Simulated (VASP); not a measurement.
Data:

```
BaLiF3
1.0
    3.97210     0.00000     0.00000
    0.00000     3.97210     0.00000
    0.00000     0.00000     3.97210
Ba Li F
1 1 3
Direct
  0.00000   0.00000   0.00000
  0.50000   0.50000   0.50000
  0.00000   0.50000   0.50000
  0.50000   0.00000   0.50000
  0.50000   0.50000   0.00000
```

Computed with PBEsol GGA, VASP's PBE PAW potentials (set 64) (plane waves; VASP 6.6.1). Numerical set-up: 520 eV cut-off, 6×6×6 Γ-centred mesh, Gaussian smearing of 0.010 eV, potentials Ba_sv Li_sv F.

Give the electronic dielectric tensor ε∞ (DFPT, local fields included).

```
2.66  0.00  0.00
0.00  2.66  0.00
0.00  0.00  2.66
```

Give the Born effective charges.

```
atom   Z*xx   Z*yy   Z*zz   mean
----  -----  -----  -----  -----
Ba1    2.74   2.74   2.74   2.74
Li2    1.05   1.05   1.05   1.05
F3    -1.03  -1.38  -1.38  -1.26
F4    -1.38  -1.03  -1.38  -1.26
F5    -1.38  -1.38  -1.03  -1.26
```

The structure comes from a computed database's BaLiF3 entry (Pm-3m); how it stands against other phases isn't given here. It was relaxed first.
